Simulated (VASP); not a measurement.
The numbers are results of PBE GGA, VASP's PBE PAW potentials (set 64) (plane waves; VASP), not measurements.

VASP input:

### KPOINTS
```
Regular mesh
0
Monkhorst
 2 2 1
```

### POSCAR
```
AlCu36 less a layer
1
    7.7035817133     0.0000000000     0.0000000000
    3.8517908566     6.6714973659    -0.0000000000
   -0.0000000000    -0.0000000000    20.3733409727
Cu Al
27 1
Direct
  0.1111110000   0.1111110000   0.4485440000
  0.4444440000   0.1111110000   0.4485440000
  0.7777780000   0.1111110000   0.4485440000
  0.1111110000   0.4444440000   0.4485440000
  0.4444440000   0.4444440000   0.4485440000
  0.7777780000   0.4444440000   0.4485440000
  0.1111110000   0.7777780000   0.4485440000
  0.4444440000   0.7777780000   0.4485440000
  0.7777780000   0.7777780000   0.4485440000
 -0.1111110000   0.2222220000   0.5514560000
  0.2222220000   0.2222220000   0.5514560000
  0.5555560000   0.2222220000   0.5514560000
 -0.1111110000   0.5555560000   0.5514560000
  0.2222220000   0.5555560000   0.5514560000
  0.5555560000   0.5555560000   0.5514560000
 -0.1111110000   0.8888890000   0.5514560000
  0.2222220000   0.8888890000   0.5514560000
  0.5555560000   0.8888890000   0.5514560000
  0.0000000000   0.0000000000   0.6543670000
  0.3333330000   0.0000000000   0.6543670000
  0.6666670000   0.0000000000   0.6543670000
  0.0000000000   0.3333330000   0.6543670000
  0.3333330000   0.3333330000   0.6543670000
  0.6666670000   0.3333330000   0.6543670000
  0.0000000000   0.6666670000   0.6543670000
  0.3333330000   0.6666670000   0.6543670000
  0.6666670000   0.6666670000   0.6543670000
  0.5555560000   0.5555560000   0.7318190000
```

**INCAR**
```
ALGO = Fast
EDIFF = 1E-5
EDIFFG = -0.03
ENCUT = 400
GGA = PE
IBRION = 2
ISIF = 2
ISMEAR = 1
ISYM = 0
LASPH = .TRUE.
LCHARG = .FALSE.
LMAXMIX = 4
LREAL = Auto
LWAVE = .FALSE.
NELM = 100
NELMIN = 4
NSW = 60
PREC = Normal
SIGMA = 0.1
SYSTEM = AlCu36 less a layer
```

POTCAR, in this order: Cu Al (PBE.64 set). Program: vasp_std.

The run wrote:

OSZICAR:
```
...
       N       E                     dE             d eps       ncg     rms          rms(c)
DAV:   1    -0.956310978838E+02   -0.20593E-03   -0.75734E-01  2256   0.213E+00    0.802E-02
RMM:   2    -0.956318756823E+02   -0.77780E-03   -0.98660E-03  2169   0.556E-01    0.438E-02
RMM:   3    -0.956323646271E+02   -0.48894E-03   -0.53230E-03  2948   0.256E-01    0.534E-02
RMM:   4    -0.956323638959E+02    0.73117E-06   -0.40038E-04  2521   0.720E-02    0.436E-02
RMM:   5    -0.956323632460E+02    0.64990E-06   -0.64662E-05  1736   0.269E-02
   3 F= -.95632363E+02 E0= -.95624855E+02  d E =-.515668E+00
       N       E                     dE             d eps       ncg     rms          rms(c)
DAV:   1    -0.956321354615E+02    0.22843E-03   -0.70748E-02  2280   0.653E-01    0.502E-02
RMM:   2    -0.956322010264E+02   -0.65565E-04   -0.97898E-04  2166   0.167E-01    0.279E-02
RMM:   3    -0.956322594426E+02   -0.58416E-04   -0.65463E-04  2756   0.942E-02    0.211E-02
RMM:   4    -0.956322575193E+02    0.19233E-05   -0.65736E-05  1865   0.411E-02
   4 F= -.95632258E+02 E0= -.95624714E+02  d E =-.515562E+00
       N       E                     dE             d eps       ncg     rms          rms(c)
DAV:   1    -0.956361182392E+02   -0.38588E-02   -0.34440E+00  2284   0.470E+00    0.132E-01
RMM:   2    -0.956401848398E+02   -0.40666E-02   -0.43784E-02  2169   0.121E+00    0.121E-01
RMM:   3    -0.956424682313E+02   -0.22834E-02   -0.25914E-02  3024   0.581E-01    0.100E-01
RMM:   4    -0.956424490692E+02    0.19162E-04   -0.11257E-03  2612   0.102E-01    0.882E-02
RMM:   5    -0.956424175821E+02    0.31487E-04   -0.13020E-04  1977   0.559E-02    0.792E-02
RMM:   6    -0.956423416634E+02    0.75919E-04   -0.43932E-04  2894   0.724E-02    0.217E-02
RMM:   7    -0.956423476881E+02   -0.60247E-05   -0.57647E-05  1742   0.369E-02
   5 F= -.95642348E+02 E0= -.95634425E+02  d E =-.100902E-01
       N       E                     dE             d eps       ncg     rms          rms(c)
DAV:   1    -0.956369159234E+02    0.54257E-02   -0.54403E+00  2272   0.591E+00    0.173E-01
RMM:   2    -0.956433753656E+02   -0.64594E-02   -0.70115E-02  2172   0.153E+00    0.165E-01
RMM:   3    -0.956470242930E+02   -0.36489E-02   -0.42189E-02  3045   0.741E-01    0.122E-01
RMM:   4    -0.956469899953E+02    0.34298E-04   -0.16977E-03  2845   0.125E-01    0.107E-01
RMM:   5    -0.956469441536E+02    0.45842E-04   -0.14549E-04  2172   0.527E-02    0.967E-02
RMM:   6    -0.956468281915E+02    0.11596E-03   -0.56002E-04  2971   0.805E-02    0.262E-02
RMM:   7    -0.956468393951E+02   -0.11204E-04   -0.78685E-05  2112   0.459E-02    0.284E-02
RMM:   8    -0.956468309542E+02    0.84409E-05   -0.25805E-05  1346   0.294E-02
   6 F= -.95646831E+02 E0= -.95638428E+02  d E =-.145734E-01
       N       E                     dE             d eps       ncg     rms          rms(c)
DAV:   1    -0.956476825948E+02   -0.84320E-03   -0.75462E-01  2304   0.220E+00    0.555E-02
RMM:   2    -0.956484646288E+02   -0.78203E-03   -0.83491E-03  2163   0.536E-01    0.394E-02
RMM:   3    -0.956489234134E+02   -0.45878E-03   -0.47863E-03  2975   0.248E-01    0.484E-02
RMM:   4    -0.956489195401E+02    0.38734E-05   -0.28685E-04  2494   0.566E-02    0.404E-02
RMM:   5    -0.956489160530E+02    0.34871E-05   -0.24790E-05  1383   0.193E-02
   7 F= -.95648916E+02 E0= -.95640388E+02  d E =-.208510E-02
       N       E                     dE             d eps       ncg     rms          rms(c)
DAV:   1    -0.956492091885E+02   -0.28965E-03   -0.63716E-01  2300   0.202E+00    0.628E-02
RMM:   2    -0.956498070288E+02   -0.59784E-03   -0.69325E-03  2166   0.490E-01    0.495E-02
RMM:   3    -0.956501647387E+02   -0.35771E-03   -0.39061E-03  3008   0.229E-01    0.560E-02
RMM:   4    -0.956501385300E+02    0.26209E-04   -0.17522E-04  2249   0.439E-02    0.415E-02
RMM:   5    -0.956501211788E+02    0.17351E-04   -0.50004E-05  1965   0.346E-02    0.233E-02
RMM:   6    -0.956501160825E+02    0.50963E-05   -0.63162E-05  2130   0.429E-02
   8 F= -.95650116E+02 E0= -.95641421E+02  d E =-.328513E-02
       N       E                     dE             d eps       ncg     rms          rms(c)
DAV:   1    -0.956465468547E+02    0.35743E-02   -0.25435E+00  2280   0.404E+00    0.105E-01
RMM:   2    -0.956492497824E+02   -0.27029E-02   -0.29097E-02  2163   0.995E-01    0.994E-02
RMM:   3    -0.956507941695E+02   -0.15444E-02   -0.17339E-02  3057   0.479E-01    0.874E-02
RMM:   4    -0.956507656816E+02    0.28488E-04   -0.70737E-04  2956   0.800E-02    0.782E-02
RMM:   5    -0.956507379550E+02    0.27727E-04   -0.42699E-05  1454   0.247E-02    0.714E-02
RMM:   6    -0.956506647517E+02    0.73203E-04   -0.16059E-04  2314   0.627E-02    0.380E-02
RMM:   7    -0.956506663441E+02   -0.15924E-05   -0.25233E-04  2891   0.611E-02    0.286E-02
RMM:   8    -0.956506631749E+02    0.31692E-05   -0.15946E-05  1309   0.197E-02
   9 F= -.95650663E+02 E0= -.95641692E+02  d E =-.383222E-02
       N       E                     dE             d eps       ncg     rms          rms(c)
DAV:   1    -0.956503328636E+02    0.33348E-03   -0.28883E-01  2300   0.136E+00    0.337E-02
RMM:   2    -0.956506218399E+02   -0.28898E-03   -0.31688E-03  2163   0.331E-01    0.286E-02
RMM:   3    -0.956507849486E+02   -0.16311E-03   -0.18017E-03  3006   0.153E-01    0.343E-02
RMM:   4    -0.956507807848E+02    0.41638E-05   -0.76309E-05  1966   0.287E-02
  10 F= -.95650781E+02 E0= -.95641911E+02  d E =-.394983E-02
       N       E                     dE             d eps       ncg     rms          rms(c)
DAV:   1    -0.956506263494E+02    0.15860E-03   -0.66285E-02  2320   0.652E-01    0.322E-02
RMM:   2    -0.956506974350E+02   -0.71086E-04   -0.76732E-04  2160   0.156E-01    0.160E-02
RMM:   3    -0.956507507651E+02   -0.53330E-04   -0.52982E-04  2952   0.800E-02    0.157E-02
RMM:   4    -0.956507480179E+02    0.27472E-05   -0.27869E-05  1289   0.258E-02
  11 F= -.95650748E+02 E0= -.95641847E+02  d E =-.391706E-02
       N       E                     dE             d eps       ncg     rms          rms(c)
DAV:   1    -0.956507267475E+02    0.24018E-04   -0.22381E-02  2304   0.380E-01    0.113E-02
RMM:   2    -0.956507513417E+02   -0.24594E-04   -0.25900E-04  2152   0.934E-02    0.115E-02
RMM:   3    -0.956507631512E+02   -0.11810E-04   -0.14270E-04  2117   0.469E-02    0.524E-03
RMM:   4    -0.956507641154E+02   -0.96420E-06   -0.14508E-05  1147   0.217E-02
  12 F= -.95650764E+02 E0= -.95641878E+02  d E =-.393316E-02
       N       E                     dE             d eps       ncg     rms          rms(c)
DAV:   1    -0.956507493606E+02    0.13791E-04   -0.51784E-03  2304   0.184E-01    0.608E-03
RMM:   2    -0.956507552811E+02   -0.59204E-05   -0.60320E-05  2013   0.426E-02    0.400E-03
RMM:   3    -0.956507581102E+02   -0.28291E-05   -0.29300E-05  1200   0.239E-02    0.572E-03
RMM:   4    -0.956507586563E+02   -0.54618E-06   -0.10876E-05  1111   0.209E-02
  13 F= -.95650759E+02 E0= -.95641863E+02  d E =-.392770E-02
       N       E                     dE             d eps       ncg     rms          rms(c)
DAV:   1    -0.956504270813E+02    0.33103E-03   -0.58740E-01  2280   0.194E+00    0.553E-02
RMM:   2    -0.956510418783E+02   -0.61480E-03   -0.67403E-03  2166   0.478E-01    0.495E-02
RMM:   3    -0.956513923511E+02   -0.35047E-03   -0.39839E-03  3030   0.233E-01    0.433E-02
RMM:   4    -0.956513835046E+02    0.88465E-05   -0.15453E-04  2197   0.389E-02    0.381E-02
RMM:   5    -0.956513718186E+02    0.11686E-04   -0.16579E-05  1246   0.230E-02    0.294E-02
RMM:   6    -0.956513586209E+02    0.13198E-04   -0.67620E-05  2013   0.330E-02    0.168E-02
RMM:   7    -0.956513569795E+02    0.16414E-05   -0.24904E-05  1291   0.257E-02
  14 F= -.95651357E+02 E0= -.95642391E+02  d E =-.598323E-03
```

### OUTCAR
```
------------------------ aborting loop because EDIFF is reached ----------------------------------------
  FORCE on cell =-STRESS in cart. coord.  units (eV):
  Direction    XX          YY          ZZ          XY          YZ          ZX
  --------------------------------------------------------------------------------------
  Total       -9.7438668     -9.7471079     -1.7262048      0.0028076     -0.0055187     -0.0095546
  in kB      -14.9095197    -14.9144791     -2.6413420      0.0042961     -0.0084444     -0.0146199
  external PRESSURE =     -10.8217803 kB  Pullay stress =       0.0000000 kB
  volume of cell :     1047.08
      direct lattice vectors                 reciprocal lattice vectors
     7.703581713  0.000000000  0.000000000     0.129809748 -0.074945694  0.000000000
     3.851790857  6.671497366  0.000000000     0.000000000  0.149891388  0.000000000
     0.000000000  0.000000000 20.373340973     0.000000000  0.000000000  0.049083751
 POSITION                                       TOTAL-FORCE (eV/Angst)
 -----------------------------------------------------------------------------------
      1.29095      0.74533      9.15774        -0.003393     -0.001960      0.004068
      3.84371      0.74542      9.15825         0.001541     -0.002076      0.004944
      6.41884      0.73216      9.16043        -0.000977      0.003773      0.002100
      2.56741      2.95604      9.15825        -0.001027      0.002373      0.004944
      5.13225      2.96310      9.13955        -0.002047     -0.001181     -0.011927
      7.70614      2.96402      9.13933         0.000689     -0.001031     -0.012884
      3.84349      5.19280      9.16043         0.002779     -0.002733      0.002101
      6.41998      5.19171      9.13933        -0.000549      0.001112     -0.012884
      8.99495      5.19324      9.16040        -0.004049     -0.002338      0.000868
      7.71019      1.47717     11.21422         0.000149      0.003079      0.004252
      2.56822      1.48276     11.25898         0.000104      0.000061     -0.003008
      5.12806      1.47728     11.21497        -0.000348      0.003017      0.003789
      8.99543      3.70285     11.21440        -0.002928     -0.002388      0.003280
      3.84339      3.70239     11.21497         0.002438     -0.001810      0.003788
      6.41967      3.70640     11.19014        -0.000161     -0.000093     -0.019354
     10.27007      5.92943     11.25303        -0.001658     -0.000959     -0.005445
      5.13436      5.93864     11.21422         0.002740     -0.001411      0.004251
      7.70448      5.93885     11.21440        -0.003533     -0.001343      0.003279
      0.00081      0.00047     13.32492         0.001428      0.000824      0.000635
      6.42018      6.66094     13.33453         0.000829      0.006585      0.011394
      5.13390      0.00109     13.32647        -0.001282      0.000667      0.000500
      8.97863      2.22957     13.33453         0.006117     -0.002575      0.011393
      3.86212      2.22980     13.33494        -0.002190     -0.001264      0.011874
      6.42088      2.16417     13.26639         0.001708     -0.003027      0.002995
      2.56790      4.44554     13.32647        -0.000063     -0.001444      0.000499
      5.08467      4.47856     13.26639        -0.001768      0.002993      0.002995
      7.75681      4.47840     13.26618         0.001745      0.001007      0.000373
      6.42202      3.70776     15.11056         0.003709      0.002141     -0.018820
 -----------------------------------------------------------------------------------
    total drift:                                0.020643      0.011918      0.049864
  FREE ENERGIE OF THE ION-ELECTRON SYSTEM (eV)
  ---------------------------------------------------
  free  energy   TOTEN  =       -95.6513569795 eV

  energy  without entropy=      -95.6244603279  energy(sigma->0) =      -95.64239143

 reached required accuracy - stopping structural energy minimisation
```
(Selected blocks of OUTCAR.)

**CONTCAR**
```
AlCu36 less a layer
   1.00000000000000
     7.7035817133000002    0.0000000000000000    0.0000000000000000
     3.8517908566000001    6.6714973658999996    0.0000000000000000
     0.0000000000000000    0.0000000000000000   20.3733409726999994
  Cu              Al
    27     1
Direct
     0.1117187063452096    0.1117187026642736    0.4494962702930028
     0.4430850509786627    0.1117322297451834    0.4495210878852977
     0.7783554466383046    0.1097442931149209    0.4496284552160487
     0.1117322433744549    0.4430850336746868    0.4495210851702959
     0.4441436494905517    0.4441436053251894    0.4486032349249269
     0.7781918906494038    0.4442803534762528    0.4485927880257877
     0.1097443088056122    0.7783554317072982    0.4496284465564077
     0.4442803791528248    0.7781918744720251    0.4485927858090017
     0.7784214292427447    0.7784214099191186    0.4496268645819076
     0.8901506206971782    0.2214148521623768    0.5504360954703283
     0.2222530691434958    0.2222530382595921    0.5526330210004184
     0.5549567471810241    0.2214314072859289    0.5504729839935270
     0.8901821114892390    0.5550250375244334    0.5504447801170080
     0.2214314356918096    0.5549567412109173    0.5504729894846301
     0.5555570453758303    0.5555570351547992    0.5492538460352774
     0.8887701471484659    0.8887701802616879    0.5523410400005313
     0.2214148650720852    0.8901506184904582    0.5504361034539673
     0.5550250366853697    0.8901821242681452    0.5504447827537341
     0.0000700418820941    0.0000700850694571    0.6540372893338682
     0.3341928430241641    0.9984173667951864    0.6545086478022833
     0.6663484439691002    0.0001636720958516    0.6541133065013386
     0.9984173525087996    0.3341928594490511    0.6545086521367061
     0.3342273695808203    0.3342273926714542    0.6545289536597164
     0.6712979664184624    0.3243906955221346    0.6511642700859714
     0.0001636433250406    0.6663484674269630    0.6541133097945889
     0.3243906790427411    0.6712979932027386    0.6511642816531968
     0.6712729051052121    0.6712729415579674    0.6511537168473212
     0.5557605719813014    0.5557605574919106    0.7416829114129170
```

OUTCAR:
```
 val. band max:       -0.6667298572   @ k =  -0.2500   0.2500   0.0000

 cond. band min:      -0.6429005896   @ k =  -0.2500   0.2500   0.0000


 Fermi energy:        -0.6520654326

 k-point     1 :       0.2500    0.2500    0.0000
  band No.  band energies     occupation
      1      -8.9803      2.00000
      2      -7.4625      2.00000
      3      -7.2085      2.00000
      4      -6.6498      2.00000
      5      -6.6385      2.00000
      6      -6.0842      2.00000
      7      -5.6747      2.00000
      8      -5.6588      2.00000
      9      -5.5807      2.00000
     10      -5.4774      2.00000
     11      -5.3689      2.00000
     12      -5.2692      2.00000
     13      -5.1214      2.00000
     14      -5.0508      2.00000
     15      -5.0153      2.00000
     16      -4.8998      2.00000
     17      -4.7157      2.00000
     18      -4.6802      2.00000
     19      -4.6605      2.00000
     20      -4.6466      2.00000
     21      -4.6321      2.00000
     22      -4.5893      2.00000
     23      -4.5733      2.00000
     24      -4.5719      2.00000
     25      -4.5198      2.00000
     26      -4.5125      2.00000
     27      -4.4814      2.00000
     28      -4.4077      2.00000
     29      -4.3814      2.00000
     30      -4.3610      2.00000
     31      -4.3392      2.00000
     32      -4.2339      2.00000
     33      -4.2271      2.00000
     34      -4.1769      2.00000
     35      -4.1437      2.00000
     36      -4.0820      2.00000
     37      -4.0494      2.00000
     38      -4.0295      2.00000
     39      -4.0166      2.00000
     40      -4.0025      2.00000
     41      -3.9758      2.00000
     42      -3.9583      2.00000
     43      -3.9386      2.00000
     44      -3.8936      2.00000
     45      -3.8247      2.00000
     46      -3.8138      2.00000
     47      -3.7302      2.00000
     48      -3.7016      2.00000
     49      -3.6745      2.00000
     50      -3.6083      2.00000
     51      -3.5981      2.00000
...
```

The cell holds a wide vacuum, so values per volume refer to the whole cell.

The cell is a thin slab with vacuum, built from Cu (fcc): Al adatom in an hcp hollow site of the close-packed face, one end point of a hop between hollow sites.
